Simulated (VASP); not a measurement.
A VASP calculation is set up with these files.

### INCAR
```
SYSTEM = NbC
PREC = Accurate
ENCUT = 520
EDIFF = 1E-6
NELM = 60
ALGO = VeryFast
LREAL = .FALSE.
LASPH = .TRUE.
ISMEAR = 1
SIGMA = 0.1
GGA = PE
LMAXMIX = 4
LWAVE = .FALSE.
LCHARG = .FALSE.
ISIF = 2
NELMDL = -1
```

POSCAR:
```
NbC
1
    0.0000000000     2.2350000000     2.2350000000
    2.2350000000     0.0000000000     2.2350000000
    2.2350000000     2.2350000000     0.0000000000
Nb C
1 1
Direct
  0.0000000000   0.0000000000   0.0000000000
  0.5000000000   0.5000000000   0.5000000000
```

File KPOINTS:
```
Automatic mesh
0
Gamma
11 11 11
0 0 0
```

POTCAR, in this order: Nb_sv C (PBE.64 set). Program: vasp_std.

Q: What happens when VASP runs on this input?

A: There is a fault: ALGO = VeryFast starts from random orbitals with almost no delay (NELMDL = -1). Convergence was not reached. Against the sound run, the energy per atom (σ→0) rises by 329.600 eV/atom; the pressure rises by 1729.40 GPa.

File standard output:
```
...
RMM:  21     0.647529101337E+03   -0.58014E+00   -0.58107E+00  2577   0.605E+01    0.550E+01
RMM:  22     0.646970187028E+03   -0.55891E+00   -0.58200E+00  2576   0.583E+01    0.554E+01
RMM:  23     0.646364417715E+03   -0.60577E+00   -0.66873E+00  2572   0.569E+01    0.469E+01
RMM:  24     0.645882890472E+03   -0.48153E+00   -0.52208E+00  2576   0.550E+01    0.352E+01
RMM:  25     0.645405312074E+03   -0.47758E+00   -0.49425E+00  2576   0.535E+01    0.448E+01
RMM:  26     0.645020316970E+03   -0.38500E+00   -0.40748E+00  2596   0.517E+01    0.419E+01
RMM:  27     0.644572103272E+03   -0.44821E+00   -0.47087E+00  2576   0.504E+01    0.491E+01
RMM:  28     0.644199787819E+03   -0.37232E+00   -0.38879E+00  2576   0.490E+01    0.459E+01
RMM:  29     0.643772303119E+03   -0.42748E+00   -0.44841E+00  2578   0.478E+01    0.535E+01
RMM:  30     0.643364732817E+03   -0.40757E+00   -0.43062E+00  2578   0.466E+01    0.488E+01
RMM:  31     0.642974936690E+03   -0.38980E+00   -0.40828E+00  2581   0.457E+01    0.458E+01
RMM:  32     0.642640207969E+03   -0.33473E+00   -0.35643E+00  2578   0.445E+01    0.411E+01
RMM:  33     0.642319197181E+03   -0.32101E+00   -0.34581E+00  2578   0.436E+01    0.393E+01
RMM:  34     0.641820471085E+03   -0.49873E+00   -0.55974E+00  2577   0.429E+01    0.793E+00
RMM:  35     0.641375611331E+03   -0.44486E+00   -0.47233E+00  2577   0.422E+01    0.800E+00
RMM:  36     0.641005461604E+03   -0.37015E+00   -0.38989E+00  2578   0.412E+01    0.152E+01
RMM:  37     0.640734785185E+03   -0.27068E+00   -0.28937E+00  2577   0.403E+01    0.109E+01
RMM:  38     0.640499891020E+03   -0.23489E+00   -0.25371E+00  2577   0.394E+01    0.131E+01
RMM:  39     0.640305110554E+03   -0.19478E+00   -0.21185E+00  2577   0.388E+01    0.896E+00
RMM:  40     0.640099939848E+03   -0.20517E+00   -0.22268E+00  2577   0.380E+01    0.115E+01
RMM:  41     0.639925167823E+03   -0.17477E+00   -0.19193E+00  2590   0.374E+01    0.874E+00
RMM:  42     0.639759717638E+03   -0.16545E+00   -0.18277E+00  2585   0.368E+01    0.112E+01
RMM:  43     0.639645039728E+03   -0.11468E+00   -0.13132E+00  2586   0.362E+01    0.879E+00
RMM:  44     0.639534289732E+03   -0.11075E+00   -0.12721E+00  2580   0.356E+01    0.104E+01
RMM:  45     0.639455549319E+03   -0.78740E-01   -0.95912E-01  2581   0.351E+01    0.879E+00
RMM:  46     0.639375856893E+03   -0.79692E-01   -0.96177E-01  2581   0.345E+01    0.102E+01
RMM:  47     0.639290248732E+03   -0.85608E-01   -0.10547E+00  2581   0.341E+01    0.128E+01
RMM:  48     0.639215785517E+03   -0.74463E-01   -0.91462E-01  2581   0.336E+01    0.156E+01
RMM:  49     0.639160644268E+03   -0.55141E-01   -0.70116E-01  2586   0.331E+01    0.140E+01
RMM:  50     0.639105489528E+03   -0.55155E-01   -0.71194E-01  2592   0.326E+01    0.149E+01
RMM:  51     0.639049625881E+03   -0.55864E-01   -0.67758E-01  2589   0.322E+01    0.162E+01
RMM:  52     0.638998764563E+03   -0.50861E-01   -0.54096E-01  2579   0.317E+01    0.132E+01
RMM:  53     0.638951390742E+03   -0.47374E-01   -0.61327E-01  2580   0.313E+01    0.107E+01
RMM:  54     0.638900603724E+03   -0.50787E-01   -0.65194E-01  2601   0.309E+01    0.115E+01
RMM:  55     0.638860459660E+03   -0.40144E-01   -0.52768E-01  2576   0.306E+01    0.102E+01
RMM:  56     0.638818139401E+03   -0.42320E-01   -0.57526E-01  2570   0.301E+01    0.115E+01
RMM:  57     0.638777314161E+03   -0.40825E-01   -0.52758E-01  2577   0.298E+01    0.908E+00
RMM:  58     0.638732501833E+03   -0.44812E-01   -0.60801E-01  2585   0.294E+01    0.105E+01
RMM:  59     0.638690951680E+03   -0.41550E-01   -0.54942E-01  2585   0.291E+01    0.912E+00
RMM:  60     0.638655393015E+03   -0.35559E-01   -0.48827E-01  2601   0.287E+01

 -----------------------------------------------------------------------------
|                                                                             |
|           W    W    AA    RRRRR   N    N  II  N    N   GGGG   !!!           |
|           W    W   A  A   R    R  NN   N  II  NN   N  G    G  !!!           |
|           W    W  A    A  R    R  N N  N  II  N N  N  G       !!!           |
|           W WW W  AAAAAA  RRRRR   N  N N  II  N  N N  G  GGG   !            |
|           WW  WW  A    A  R   R   N   NN  II  N   NN  G    G                |
|           W    W  A    A  R    R  N    N  II  N    N   GGGG   !!!           |
|                                                                             |
|     The electronic self-consistency was not achieved in the given           |
|     number of steps (NELM). The forces and other quantities evaluated       |
|     might not be reliable so examine the results carefully. If you find     |
|     spurious results, we suggest increasing NELM, if you were close to      |
|     convergence or switching to a different ALGO or adjusting the           |
|     density mixing parameters otherwise.                                    |
|                                                                             |
 -----------------------------------------------------------------------------

   1 F= 0.63865539E+03 E0= 0.63865568E+03  d E =-.867242E-03
```

### OUTCAR
```
------------------------ aborting loop EDIFF was not reached (unconverged)  ----------------------------
  FORCE on cell =-STRESS in cart. coord.  units (eV):
  Direction    XX          YY          ZZ          XY          YZ          ZX
  --------------------------------------------------------------------------------------
  Total      241.3756655    241.3756655    241.3756655      0.0000000      0.0000000      0.0000000
  in kB    17319.7447950  17319.7447950  17319.7447950      0.0000000      0.0000000      0.0000000
  external PRESSURE =   17319.7447950 kB  Pullay stress =       0.0000000 kB
  volume of cell :       22.33
      direct lattice vectors                 reciprocal lattice vectors
     0.000000000  2.235000000  2.235000000    -0.223713647  0.223713647  0.223713647
     2.235000000  0.000000000  2.235000000     0.223713647 -0.223713647  0.223713647
     2.235000000  2.235000000  0.000000000     0.223713647  0.223713647 -0.223713647
  FREE ENERGIE OF THE ION-ELECTRON SYSTEM (eV)
  ---------------------------------------------------
  free  energy   TOTEN  =       638.6553930147 eV

  energy  without entropy=      638.6562602570  energy(sigma->0) =      638.65568210
```
(Selected blocks of OUTCAR.)

To mend it, set ALGO = Normal, remove NELMDL.

The mended run (PBE GGA, plane waves, VASP's PBE PAW potentials (set 64)) converges, and its OSZICAR ends with
```
   1 F= -.20543316E+02 E0= -.20543785E+02  d E =0.140670E-02
```

The compound is NbC in the rock salt structure. The cell was not relaxed at this level. The electron count is odd and the run is not spin-polarised, which forces a metal.
